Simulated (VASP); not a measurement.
# BaB2 (P6/mmm) in VASP: single point with r2SCAN

Aim: the single point of BaB2 with r2SCAN.

Program: VASP 6.6.1. These are calculated values, not measurements. Logs are shortened: lines on timing, memory, paths and dates and some standing lists are left out, and cuts for length are marked.

## 1. The cell of the first run

It takes space group P6/mmm (No. 191, hexagonal). Conventional cell: a = 3.235 Å, b = 3.235 Å, c = 4.933 Å, α = 90.00°, β = 90.00°, γ = 120.00°. Ba (site symmetry 6/mmm) has 12 B at 3.09 Å and 6 Ba at 3.24 Å within 4.1 Å. Within 2.5 Å of B (site symmetry -6m2) lie 3 B at 1.87 Å.

## 2. Single point, r2SCAN

POSCAR reads:

```
BaB2
1.0
    3.2352050804      0.0000000000      0.0000000000
   -1.6176025402      2.8017697861      0.0000000000
    0.0000000000      0.0000000000      4.9331452496
Ba B
1 2
Direct
    0.0000000000      0.0000000000      0.0000000000
    0.3333333333      0.6666666667      0.5000000000
    0.6666666667      0.3333333333      0.5000000000
```

INCAR.step1 reads:

```
PREC = Accurate
ENCUT = 550
ISMEAR = 1
SIGMA = 0.1
LREAL = F
LASPH = T
NELM = 120
NBANDS = 15
GGA = PE
ALGO = Normal
EDIFF = 1E-5
LWAVE = T
LCHARG = F
GGA_COMPAT = F
```

INCAR.step2 reads:

```
PREC = Accurate
ENCUT = 550
EDIFF = 1E-6
ISMEAR = 1
SIGMA = 0.1
LREAL = F
LASPH = T
NELM = 120
ALGO = Normal
ISIF = 2
LWAVE = F
LCHARG = T
METAGGA = R2SCAN
LMIXTAU = T
LELF = T
LVHAR = T
NBANDS = 15
ISTART = 1
GGA_COMPAT = F
```

KPOINTS reads:

```
regular mesh
0
Gamma
  6 6 4
```

Potentials or basis: VASP PAW PBE potentials, release 64 (Ba_sv, B).

The run is started by

```bash
$ cat potpaw_PBE.64/Ba_sv/POTCAR potpaw_PBE.64/B/POTCAR > POTCAR
$ cp INCAR.step1 INCAR
$ mpirun -np 1 vasp_std > vasp.out
$ cp INCAR.step2 INCAR
$ mpirun -np 1 vasp_std > vasp.out
```

OUTCAR:

```text
PREC = Accurate
   ENCUT = 550
   EDIFF = 1E-6
   ISMEAR = 1
   LREAL = F
   LASPH = T
   NELM = 120
   ISIF = 2
   METAGGA = R2SCAN
   ISTART = 1

 ion  position               nearest neighbor table
   1  0.000  0.000  0.000-   2 3.09   3 3.09   2 3.09   3 3.09   3 3.09   3 3.09   2 3.09   2 3.09
                             3 3.09   3 3.09   2 3.09   2 3.09
   2  0.333  0.667  0.500-   3 1.87   3 1.87   3 1.87   1 3.09   1 3.09   1 3.09   1 3.09   1 3.09
                             1 3.09
   3  0.667  0.333  0.500-   2 1.87   2 1.87   2 1.87   1 3.09   1 3.09   1 3.09   1 3.09   1 3.09
                             1 3.09

  LATTYP: Found a hexagonal cell.
 ALAT       =     3.2352050804
 C/A-ratio  =     1.5248323142

  Lattice vectors:

 A1 = (   3.2352050804,   0.0000000000,   0.0000000000)
 A2 = (  -1.6176025402,   2.8017697861,   0.0000000000)
 A3 = (   0.0000000000,   0.0000000000,   4.9331452496)

Analysis of symmetry for initial positions (statically):
=====================================================================
 Subroutine PRICEL returns:
 Original cell was already a primitive cell.

 Routine SETGRP: Setting up the symmetry group for a
 hexagonal supercell.

 Subroutine GETGRP returns: Found 24 space group operations
 (whereof 24 operations were pure point group operations)
 out of a pool of 24 trial point group operations.

The static configuration has the point symmetry D_6h.

Analysis of symmetry for dynamics (positions and initial velocities):
=====================================================================
 Subroutine PRICEL returns:
 Original cell was already a primitive cell.

 Routine SETGRP: Setting up the symmetry group for a
 hexagonal supercell.

 Subroutine GETGRP returns: Found 24 space group operations
 (whereof 24 operations were pure point group operations)
 out of a pool of 24 trial point group operations.

The dynamic configuration has the point symmetry D_6h.

 Subroutine INISYM returns: Found 24 space group operations
 (whereof 24 operations are pure point group operations),
 and found     1 'primitive' translations

----------------------------------------------------------------------------------------

                                     Primitive cell

  volume of cell :      44.7155

  direct lattice vectors                    reciprocal lattice vectors
     3.235205080  0.000000000  0.000000000     0.309099416  0.178458631  0.000000000
    -1.617602540  2.801769786  0.000000000     0.000000000  0.356917262  0.000000000
     0.000000000  0.000000000  4.933145250     0.000000000  0.000000000  0.202710431

  length of vectors
     3.235205080  3.235205080  4.933145250     0.356917262  0.356917262  0.202710431

  position of ions in fractional coordinates (direct lattice)
     0.000000000  0.000000000  0.000000000
     0.333333333  0.666666667  0.500000000
     0.666666667  0.333333333  0.500000000

  ion indices of the primitive-cell ions
   primitive index   ion index
                 1           1
                 2           2
                 3           3

----------------------------------------------------------------------------------------

 KPOINTS: regular mesh

Automatic generation of k-mesh.
 Grid dimensions read from file:
 generate k-points for:    6    6    4

 Generating k-lattice:

  Cartesian coordinates                     Fractional coordinates (reciprocal lattice)
     0.051516569  0.029743105  0.000000000     0.166666667  0.000000000  0.000000000
     0.000000000  0.059486210  0.000000000     0.000000000  0.166666667  0.000000000
     0.000000000  0.000000000  0.050677608     0.000000000  0.000000000  0.250000000

  Length of vectors
     0.059486210  0.059486210  0.050677608

  Shift w.r.t. Gamma in fractional coordinates (k-lattice)
     0.000000000  0.000000000  0.000000000

 Subroutine IBZKPT returns following result:
 ===========================================

 Found     21 irreducible k-points:

 Following reciprocal coordinates:
            Coordinates               Weight
  0.000000  0.000000  0.000000      1.000000
  0.166667 -0.000000  0.000000      6.000000
  0.333333  0.000000  0.000000      6.000000
  0.500000 -0.000000  0.000000      3.000000
  0.166667  0.166667  0.000000      6.000000
  0.333333  0.166667  0.000000     12.000000
[... 13 lines left out ...]
  0.333333  0.166667  0.500000     12.000000
  0.333333  0.333333  0.500000      2.000000
   k-points           NKPTS =     21   k-points in BZ     NKDIM =     21   number of bands    NBANDS=     15
   number of dos      NEDOS =    301   number of ions     NIONS =      3
   total plane-waves  NPLWV =  31360
   dimension x,y,z NGX =    28 NGY =   28 NGZ =   40
   dimension x,y,z NGXF=    56 NGYF=   56 NGZF=   80
   ions per type =               1   2
   NGX,Y,Z   is equivalent  to a cutoff of  14.39, 14.39, 13.48 a.u.
   NGXF,Y,Z  is equivalent  to a cutoff of  28.78, 28.78, 26.96 a.u.
 SYSTEM =  unknown system
   PREC   = accura    normal or accurate (medium, high low for compatibility)
   ISTART =      1    job   : 0-new  1-cont  2-samecut
   ICHARG =      0    charge: 1-file 2-atom 10-const
   ISPIN  =      1    spin polarized calculation?
   LNONCOLLINEAR =      F non collinear calculations
   LSORBIT =      F    spin-orbit coupling
   LASPH  =      T    aspherical Exc in radial PAW
   ENCUT  =  550.0 eV  40.42 Ry    6.36 a.u.   6.19  6.19  9.43*2*pi/ulx,y,z
   NELM   =    120;   NELMIN=  2; NELMDL=  0     # of ELM steps
   EDIFF  = 0.1E-05   stopping-criterion for ELM
   LREAL  =      F    real-space projection
   EDIFFG = 0.1E-04   stopping-criterion for IOM
   NSW    =      0    number of steps for IOM
   IBRION =     -1    ionic relax: 0-MD 1-quasi-New 2-CG
   NFREE  =      0    steps in history (QN), initial steepest desc. (CG)
   ISIF   =      2    stress and relaxation
   ISYM   =      2    0-nonsym 1-usesym 2-fastsym
   POTIM  = 0.5000    time-step for ionic-motion
   TEBEG  =    0.0;   TEEND  =   0.0 temperature during run
   PSTRESS=    0.0 pullay stress
   NELECT =      16.0000    total number of electrons
   NUPDOWN=      -1.0000    fix difference up-down
   EMIN   =  10.00;   EMAX   =-10.00  energy-range for DOS
   EFERMI =   0.00;   METHOD = LEGACY
   ISMEAR =     1;   SIGMA  =   0.10  broadening in eV -4-tet -1-fermi 0-gaus
   EFERMI_NEDOS =   21; number of points for ismear=-14 and -15
   IALGO  =     38    algorithm
   IMIX   =      4    mixing-type and parameters
     AMIX     =   0.40;   BMIX     =  1.00
     AMIX_MAG =   1.60;   BMIX_MAG =  1.00
  volume/ion in A,a.u.               =      14.91       100.59
  Fermi-wavevector in a.u.,A,eV,Ry     =   1.162239  2.196313 18.378742  1.350799
  Thomas-Fermi vector in A             =   2.298802
   LORBIT       =      0    0 simple, 1 ext, 2 COOP (PROOUT), +10 PAW based schemes
   METAGGA = R2SCAN    functional components
   LHFCALC =     F    Hartree Fock is set to
   AEXX    =    0.0000 exact exchange contribution
   IVDW    =     0    specifies the selected vdW correction
   LEPSILON=     F    determine dielectric tensor
   LRPA    =     F    only Hartree local field effects (RPA)
 non-spin polarized calculation
 Methfessel and Paxton  Order N= 1 SIGMA  =   0.10
  energy-cutoff  :      550.00
  volume of cell :       44.72
 maximum number of plane-waves:      1336
 NGX is ok and might be reduce to    28
   NGX = 13   NGY = 13   NGZ = 19

 number of electron      16.0000000 magnetization

 Free energy of the ion-electron system (eV)
  ---------------------------------------------------
  ext. energy  EPLUGINS =         0.00000000
  ---------------------------------------------------
  free energy    TOTEN  =       -39.98872647 eV

  energy without entropy =      -39.98607441  energy(sigma->0) =      -39.98784245

 E-fermi :   4.7909     XC(G=0): -11.4580

 val. band max:        4.7805671117   @ k =   0.3333   0.0000   0.5000
 cond. band min:       4.7965518197   @ k =   0.3333   0.0000   0.0000
 fundamental gap:      0.0159847081
 Fermi energy:         4.7909182848

 k-point     1 :       0.0000    0.0000    0.0000
  band No.  band energies     occupation
      1     -24.6244      2.00000
      2      -9.3906      2.00000
      3      -6.9825      2.00000
      4      -6.9825      2.00000
      5      -5.9119      2.00000
      6       3.9133      2.00000
      7       5.3903     -0.00000
      8       5.3903     -0.00000
      9       5.5188     -0.00000
     10       9.0626      0.00000
     11       9.0626      0.00000
     12      11.6321      0.00000
     13      12.3307      0.00000
     14      12.3307      0.00000
     15      13.5541      0.00000

 k-point     2 :       0.1667   -0.0000    0.0000
  band No.  band energies     occupation
      1     -24.4007      2.00000
      2      -9.1284      2.00000
      3      -8.3856      2.00000
      4      -7.2859      2.00000
      5      -5.3521      2.00000
      6       3.5855      2.00000
      7       3.6207      2.00000
      8       4.9263     -0.06661
      9       6.3425     -0.00000
     10       8.4162      0.00000
     11       9.9984      0.00000
     12      10.9169      0.00000
     13      11.9821      0.00000
     14      12.3353      0.00000
     15      13.1702      0.00000
[... 311 lines left out ...]
      3      -8.8383      2.00000
      4      -8.4982      2.00000
      5      -3.0318      2.00000
      6      -0.4285      2.00000
      7       2.3505      2.00000
      8       4.6721      2.07047
      9       5.5530     -0.00000
     10       8.7185      0.00000
     11       9.1518      0.00000
     12      11.2904      0.00000
     13      12.1813      0.00000
     14      12.6680      0.00000
     15      13.0313      0.00000

 k-point    21 :       0.3333    0.3333    0.5000
  band No.  band energies     occupation
      1     -23.4763      2.00000
      2     -10.3209      2.00000
      3     -10.3209      2.00000
      4      -8.2345      2.00000
      5      -1.9421      2.00000
      6      -1.9421      2.00000
      7       1.6883      2.00000
      8       6.1475     -0.00000
      9       6.1475     -0.00000
     10       9.5318      0.00000
     11       9.5318      0.00000
     12      10.6175      0.00000
     13      11.0154      0.00000
     14      11.0154      0.00000
     15      15.9864      0.00000

------------------------ aborting loop because EDIFF is reached ----------------------------------------

  FORCE on cell =-STRESS in cart. coord.  units (eV):
  Direction    XX          YY          ZZ          XY          YZ          ZX
  --------------------------------------------------------------------------------------
  -------------------------------------------------------------------------------------
  Total        1.1903188      1.1903188      2.0974408      0.0000000      0.0000000      0.0000000
  in kB       42.6496718     42.6496718     75.1522745      0.0000000      0.0000000      0.0000000
  external PRESSURE =      53.4838727 kB  Pullay stress =       0.0000000 kB

 VOLUME and BASIS-vectors are now :
 -----------------------------------------------------------------------------
  energy-cutoff  :      550.00
  volume of cell :       44.72
      direct lattice vectors                 reciprocal lattice vectors
     3.235205080  0.000000000  0.000000000     0.309099416  0.178458631  0.000000000
    -1.617602540  2.801769786  0.000000000     0.000000000  0.356917262  0.000000000
     0.000000000  0.000000000  4.933145250     0.000000000  0.000000000  0.202710431

 POSITION                                       TOTAL-FORCE (eV/Angst)
 -----------------------------------------------------------------------------------
      0.00000      0.00000      0.00000         0.000000      0.000000     -0.000000
     -0.00000      1.86785      2.46657         0.000000     -0.000000     -0.000000
      1.61760      0.93392      2.46657        -0.000000      0.000000      0.000000
 -----------------------------------------------------------------------------------
    total drift:                               -0.000000      0.000000      0.000000

  FREE ENERGIE OF THE ION-ELECTRON SYSTEM (eV)
  ---------------------------------------------------
  free  energy   TOTEN  =       -39.9887264729 eV

  energy  without entropy=      -39.9860744085  energy(sigma->0) =      -39.98784245
```

It took 63 s on 1 thread of Intel Xeon (Emerald Rapids), shared host; peak memory 0.19 GiB.

Results:

```yaml
Free_energy: -39.9887 eV
Pressure: 5.3 GPa
Band_gap_on_the_k_mesh: zero (bands 8 and 9 overlap by 2.52 eV)
```

Caveat: the k points lie up to 0.37 Å⁻¹ apart, too coarse for converged energies and pressures of a metal; the PAW data sets were made with another functional, which shifts forces and pressure a little; spin-orbit coupling is left out, which moves the levels of the heavy elements.
